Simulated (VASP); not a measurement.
# CCl in VASP: further runs

CCl is run at these levels: PBE+D3(BJ); tasks: single point.

Everything below comes from runs of VASP 6.6.1. Logs are shortened: lines on timing, memory, paths and dates and some standing lists are left out, and cuts for length are marked.

## 1. The cell of the first run

The cell holds a slab with vacuum, 4 atoms: a = 2.482 Å, b = 2.482 Å, c = 32.000 Å, α = 90.00°, β = 90.00°, γ = 120.00°.

## 2. Single point, PBE+D3(BJ)

The input, INCAR:

```
ALGO = Normal
DIPOL = 0.5 0.5 0.500
EDIFF = 1E-6
ENCUT = 520
GGA = PE
GGA_COMPAT = F
IDIPOL = 3
ISIF = 2
ISMEAR = 0
IVDW = 12
LASPH = T
LCHARG = F
LDIPOL = T
LREAL = F
LWAVE = F
NBANDS = 19
NELM = 120
NELMDL = -8
PREC = Accurate
SIGMA = 0.1
```

The input, KPOINTS:

```
k-points
0
Gamma
  9 9 1
```

The input, POSCAR:

```
CCl
1.0
    2.4821600000      0.0000000000      0.0000000000
   -1.2410800000      2.1496136163      0.0000000000
    0.0000000000      0.0000000000     32.0000000000
C Cl
2 2
Direct
    0.3333333333      0.6666666667      0.5079166667
    0.6666666667      0.3333333333      0.4920833333
    0.3333333333      0.6666666667      0.5635416667
    0.6666666667      0.3333333333      0.4364583333
```

Potentials or basis: VASP PAW PBE potentials, release 64 (C, Cl).

Started as:

```console
cat potpaw_PBE.64/C/POTCAR potpaw_PBE.64/Cl/POTCAR > POTCAR
mpirun -np 1 vasp_std > vasp.out
```

OUTCAR:

```text
EDIFF = 1E-6
   ENCUT = 520
   GGA = PE
   ISIF = 2
   ISMEAR = 0
   IVDW = 12
   LASPH = T
   LREAL = F
   NELM = 120
   NELMDL = -8
   PREC = Accurate
 IVDW          = 12

 ion  position               nearest neighbor table
   1  0.333  0.667  0.508-   2 1.52   2 1.52   2 1.52   3 1.78
   2  0.667  0.333  0.492-   1 1.52   1 1.52   1 1.52   4 1.78
   3  0.333  0.667  0.564-   1 1.78
   4  0.667  0.333  0.436-   2 1.78

  LATTYP: Found a hexagonal cell.
 ALAT       =     2.4821600000
 C/A-ratio  =    12.8919972927

  Lattice vectors:

 A1 = (   2.4821600000,   0.0000000000,   0.0000000000)
 A2 = (  -1.2410800000,   2.1496136163,   0.0000000000)
 A3 = (   0.0000000000,   0.0000000000,  32.0000000000)

Analysis of symmetry for initial positions (statically):
=====================================================================
 Subroutine PRICEL returns:
 Original cell was already a primitive cell.

 Routine SETGRP: Setting up the symmetry group for a
 hexagonal supercell.

 Subroutine GETGRP returns: Found 12 space group operations
 (whereof 12 operations were pure point group operations)
 out of a pool of 24 trial point group operations.

The static configuration has the point symmetry D_3d.

Analysis of symmetry for dynamics (positions and initial velocities):
=====================================================================
 Subroutine PRICEL returns:
 Original cell was already a primitive cell.

 Routine SETGRP: Setting up the symmetry group for a
 hexagonal supercell.

 Subroutine GETGRP returns: Found 12 space group operations
 (whereof 12 operations were pure point group operations)
 out of a pool of 24 trial point group operations.

The dynamic configuration has the point symmetry D_3d.

 Subroutine INISYM returns: Found 12 space group operations
 (whereof 12 operations are pure point group operations),
 and found     1 'primitive' translations

----------------------------------------------------------------------------------------

                                     Primitive cell

  volume of cell :     170.7419

  direct lattice vectors                    reciprocal lattice vectors
     2.482160000  0.000000000  0.000000000     0.402874915  0.232599941  0.000000000
    -1.241080000  2.149613616  0.000000000     0.000000000  0.465199882  0.000000000
     0.000000000  0.000000000 32.000000000     0.000000000  0.000000000  0.031250000

  length of vectors
     2.482160000  2.482160000 32.000000000     0.465199882  0.465199882  0.031250000

  position of ions in fractional coordinates (direct lattice)
     0.333333333  0.666666667  0.507916667
     0.666666667  0.333333333  0.492083333
     0.333333333  0.666666667  0.563541667
     0.666666667  0.333333333  0.436458333

  ion indices of the primitive-cell ions
   primitive index   ion index
                 1           1
                 2           2
                 3           3
                 4           4

----------------------------------------------------------------------------------------

 KPOINTS: k-points

Automatic generation of k-mesh.
 Grid dimensions read from file:
 generate k-points for:    9    9    1

 Generating k-lattice:

  Cartesian coordinates                     Fractional coordinates (reciprocal lattice)
     0.044763879  0.025844438  0.000000000     0.111111111  0.000000000  0.000000000
     0.000000000  0.051688876  0.000000000     0.000000000  0.111111111  0.000000000
     0.000000000  0.000000000  0.031250000     0.000000000  0.000000000  1.000000000

  Length of vectors
     0.051688876  0.051688876  0.031250000

  Shift w.r.t. Gamma in fractional coordinates (k-lattice)
     0.000000000  0.000000000  0.000000000

 Subroutine IBZKPT returns following result:
 ===========================================

 Found     12 irreducible k-points:

 Following reciprocal coordinates:
            Coordinates               Weight
  0.000000  0.000000  0.000000      1.000000
  0.111111 -0.000000  0.000000      6.000000
  0.222222  0.000000  0.000000      6.000000
  0.333333  0.000000  0.000000      6.000000
  0.444444  0.000000  0.000000      6.000000
  0.111111  0.111111  0.000000      6.000000
  0.222222  0.111111  0.000000     12.000000
  0.333333  0.111111  0.000000     12.000000
  0.444444  0.111111  0.000000      6.000000
  0.222222  0.222222  0.000000      6.000000
  0.333333  0.222222  0.000000     12.000000
  0.333333  0.333333  0.000000      2.000000
   k-points           NKPTS =     12   k-points in BZ     NKDIM =     12   number of bands    NBANDS=     19
   number of dos      NEDOS =    301   number of ions     NIONS =      4
   total plane-waves  NPLWV =  77760
   dimension x,y,z NGX =    18 NGY =   18 NGZ =  240
   dimension x,y,z NGXF=    36 NGYF=   36 NGZF=  480
   ions per type =               2   2
   NGX,Y,Z   is equivalent  to a cutoff of  12.06, 12.06, 12.47 a.u.
   NGXF,Y,Z  is equivalent  to a cutoff of  24.11, 24.11, 24.94 a.u.
 SYSTEM =  unknown system
   PREC   = accura    normal or accurate (medium, high low for compatibility)
   ISTART =      0    job   : 0-new  1-cont  2-samecut
   ICHARG =      2    charge: 1-file 2-atom 10-const
   ISPIN  =      1    spin polarized calculation?
   LNONCOLLINEAR =      F non collinear calculations
   LSORBIT =      F    spin-orbit coupling
   LASPH  =      T    aspherical Exc in radial PAW
   ENCUT  =  520.0 eV  38.22 Ry    6.18 a.u.   4.62  4.62 59.50*2*pi/ulx,y,z
   NELM   =    120;   NELMIN=  2; NELMDL= -8     # of ELM steps
   EDIFF  = 0.1E-05   stopping-criterion for ELM
   LREAL  =      F    real-space projection
   EDIFFG = 0.1E-04   stopping-criterion for IOM
   NSW    =      0    number of steps for IOM
   IBRION =     -1    ionic relax: 0-MD 1-quasi-New 2-CG
   NFREE  =      0    steps in history (QN), initial steepest desc. (CG)
   ISIF   =      2    stress and relaxation
   ISYM   =      2    0-nonsym 1-usesym 2-fastsym
   POTIM  = 0.5000    time-step for ionic-motion
   TEBEG  =    0.0;   TEEND  =   0.0 temperature during run
   PSTRESS=    0.0 pullay stress
   NELECT =      22.0000    total number of electrons
   NUPDOWN=      -1.0000    fix difference up-down
   EMIN   =  10.00;   EMAX   =-10.00  energy-range for DOS
   EFERMI =   0.00;   METHOD = LEGACY
   ISMEAR =     0;   SIGMA  =   0.10  broadening in eV -4-tet -1-fermi 0-gaus
   EFERMI_NEDOS =   21; number of points for ismear=-14 and -15
   IALGO  =     38    algorithm
   IMIX   =      4    mixing-type and parameters
     AMIX     =   0.40;   BMIX     =  1.00
     AMIX_MAG =   1.60;   BMIX_MAG =  1.00
  volume/ion in A,a.u.               =      42.69       288.06
  Fermi-wavevector in a.u.,A,eV,Ry     =   0.826867  1.562552  9.302427  0.683709
  Thomas-Fermi vector in A             =   1.938973
   LORBIT       =      0    0 simple, 1 ext, 2 COOP (PROOUT), +10 PAW based schemes
   GGA     = PE    functional components
   LHFCALC =     F    Hartree Fock is set to
   AEXX    =    0.0000 exact exchange contribution
   IVDW    =    12    specifies the selected vdW correction
   LEPSILON=     F    determine dielectric tensor
   LRPA    =     F    only Hartree local field effects (RPA)
 non-spin polarized calculation
 Gauss-broadening in eV      SIGMA  =   0.10
  energy-cutoff  :      520.00
  volume of cell :      170.74
 maximum number of plane-waves:      4652
   NGX =  9   NGY =  9   NGZ =119

 number of electron      22.0000005 magnetization

 dipolmoment           0.000000      0.000000     -0.000000 electrons x Angstroem

 Free energy of the ion-electron system (eV)
  ---------------------------------------------------
  ext. energy  EPLUGINS =         0.00000000
  ---------------------------------------------------
  free energy    TOTEN  =       -16.02019772 eV

  energy without entropy =      -16.01396851  energy(sigma->0) =      -16.01708312

 E-fermi :  -0.2053     XC(G=0):  -3.1112

 val. band max:       -0.2230494668   @ k =   0.2222   0.0000   0.0000
 cond. band min:      -0.0237450529   @ k =   0.1111  -0.0000   0.0000
 fundamental gap:      0.1993044139
 Fermi energy:        -0.2053265961

 k-point     1 :       0.0000    0.0000    0.0000
  band No.  band energies     occupation
      1     -24.0118      2.00000
      2     -22.0710      2.00000
      3     -19.2790      2.00000
      4     -12.7867      2.00000
      5      -8.4877      2.00000
      6      -4.6290      2.00000
[... 11 lines left out ...]
     18       4.3879      0.00000
     19       4.5680      0.00000

 k-point     2 :       0.1111   -0.0000    0.0000
  band No.  band energies     occupation
      1     -23.7000      2.00000
      2     -21.7592      2.00000
      3     -18.9792      2.00000
      4     -12.5043      2.00000
      5      -8.3266      2.00000
      6      -6.0406      2.00000
[... 11 lines left out ...]
     18       4.6728      0.00000
     19       4.8648      0.00000

 k-point     3 :       0.2222    0.0000    0.0000
  band No.  band energies     occupation
      1     -22.7794      2.00000
      2     -20.8558      2.00000
      3     -18.1054      2.00000
      4     -11.7085      2.00000
      5      -9.0329      2.00000
      6      -7.9467      2.00000
[... 11 lines left out ...]
     18       5.2342      0.00000
     19       5.7844      0.00000

 k-point     4 :       0.3333    0.0000    0.0000
  band No.  band energies     occupation
      1     -21.3146      2.00000
      2     -19.5102      2.00000
      3     -16.7802      2.00000
      4     -12.3066      2.00000
      5     -10.3630      2.00000
      6      -8.6475      2.00000
[... 11 lines left out ...]
     18       6.9029      0.00000
     19       7.1541      0.00000

 k-point     5 :       0.4444    0.0000    0.0000
  band No.  band energies     occupation
      1     -19.5881      2.00000
      2     -18.3546      2.00000
      3     -15.5091      2.00000
      4     -14.6873      2.00000
      5     -10.5056      2.00000
      6      -9.6833      2.00000
[... 11 lines left out ...]
     18       8.3925      0.00000
     19       8.8408      0.00000

 k-point     6 :       0.1111    0.1111    0.0000
  band No.  band energies     occupation
      1     -23.0834      2.00000
      2     -21.1505      2.00000
      3     -18.3916      2.00000
      4     -11.9614      2.00000
      5      -8.0994      2.00000
      6      -7.8708      2.00000
[... 11 lines left out ...]
     18       5.2147      0.00000
     19       5.6779      0.00000

 k-point     7 :       0.2222    0.1111    0.0000
  band No.  band energies     occupation
      1     -21.8857      2.00000
      2     -20.0120      2.00000
      3     -17.2800      2.00000
      4     -11.2008      2.00000
      5     -10.3432      2.00000
      6      -8.3760      2.00000
[... 11 lines left out ...]
     18       6.3804      0.00000
     19       6.8578      0.00000

 k-point     8 :       0.3333    0.1111    0.0000
  band No.  band energies     occupation
      1     -20.2364      2.00000
      2     -18.6525      2.00000
      3     -15.8988      2.00000
      4     -13.4938      2.00000
      5      -9.9429      2.00000
      6      -9.2456      2.00000
[... 11 lines left out ...]
     18       8.0778      0.00000
     19       8.4707      0.00000

 k-point     9 :       0.4444    0.1111    0.0000
  band No.  band energies     occupation
      1     -18.9457      2.00000
      2     -18.1338      2.00000
      3     -15.0299      2.00000
      4     -14.9913      2.00000
      5     -10.3824      2.00000
      6     -10.0720      2.00000
[... 11 lines left out ...]
     18       8.9491      0.00000
     19       9.8553      0.00000

 k-point    10 :       0.2222    0.2222    0.0000
  band No.  band energies     occupation
      1     -20.4801      2.00000
      2     -18.7994      2.00000
      3     -16.0633      2.00000
      4     -12.3351      2.00000
      5     -10.3698      2.00000
      6      -9.6122      2.00000
[... 11 lines left out ...]
     18       8.0997      0.00000
     19       8.2841      0.00000

 k-point    11 :       0.3333    0.2222    0.0000
  band No.  band energies     occupation
      1     -18.8690      2.00000
      2     -17.8649      2.00000
      3     -14.9253      2.00000
      4     -14.0102      2.00000
      5     -11.3265      2.00000
      6      -9.5193      2.00000
[... 11 lines left out ...]
     18       9.7544      0.00000
     19      10.3084      0.00000

 k-point    12 :       0.3333    0.3333    0.0000
  band No.  band energies     occupation
      1     -17.8448      2.00000
      2     -17.8448      2.00000
      3     -14.1547      2.00000
      4     -14.1547      2.00000
      5     -12.6729      2.00000
      6      -8.6985      2.00000
[... 11 lines left out ...]
     18      11.6498      0.00000
     19      11.6498      0.00000

------------------------ aborting loop because EDIFF is reached ----------------------------------------

 vacuum level on the upper side and lower side of the slab       (xc-potential included)        -0.126        -0.126

 Edisp (eV)   -0.86902

 E8    (eV) :    -0.2905

  FORCE on cell =-STRESS in cart. coord.  units (eV):
  Direction    XX          YY          ZZ          XY          YZ          ZX
  --------------------------------------------------------------------------------------
  -------------------------------------------------------------------------------------
  Total      18.79729    18.79729     5.03922     0.00000     0.00000     0.00000
  in kB     176.38665   176.38665    47.28610     0.00000     0.00000     0.00000
  external pressure =      133.35 kB  Pullay stress =        0.00 kB

 VOLUME and BASIS-vectors are now :
 -----------------------------------------------------------------------------
  energy-cutoff  :      520.00
  volume of cell :      170.74
      direct lattice vectors                 reciprocal lattice vectors
     2.482160000  0.000000000  0.000000000     0.402874915  0.232599941  0.000000000
    -1.241080000  2.149613616  0.000000000     0.000000000  0.465199882  0.000000000
     0.000000000  0.000000000 32.000000000     0.000000000  0.000000000  0.031250000

 POSITION                                       TOTAL-FORCE (eV/Angst)
 -----------------------------------------------------------------------------------
     -0.00000      1.43308     16.25333        -0.000000      0.000000     -2.531093
      1.24108      0.71654     15.74667        -0.000000     -0.000000      2.531093
     -0.00000      1.43308     18.03333        -0.000000      0.000000      1.564251
      1.24108      0.71654     13.96667         0.000000      0.000000     -1.564251
 -----------------------------------------------------------------------------------
    total drift:                                0.000000      0.000000      0.000000

  FREE ENERGIE OF THE ION-ELECTRON SYSTEM (eV)
  ---------------------------------------------------
  free  energy   TOTEN  =       -16.8892150450 eV

  energy  without entropy=      -16.8829858289  energy(sigma->0) =      -16.88610044

 vacuum level on the upper side and lower side of the slab         3.148         3.148
```

Wall time 82 s (1 thread of Intel Xeon 8481C, shared host); peak memory 0.27 GiB.

What came out:

```yaml
Free_energy: -16.8892 eV
Largest_force: 2.531 eV/Å
Band_gap_on_the_k_mesh: zero (bands 11 and 12 overlap by 1.59 eV)
Dispersion_energy_per_atom: -0.217 eV
```

Forces in eV/Å, atoms in the order of the input:
```
C    0.000  0.000 -2.531
C    0.000  0.000  2.531
Cl   0.000  0.000  1.564
Cl   0.000  0.000 -1.564
```

[end of part 1 of 2]

The gap in the log of VASP goes by the Fermi energy; the results here count the filled bands.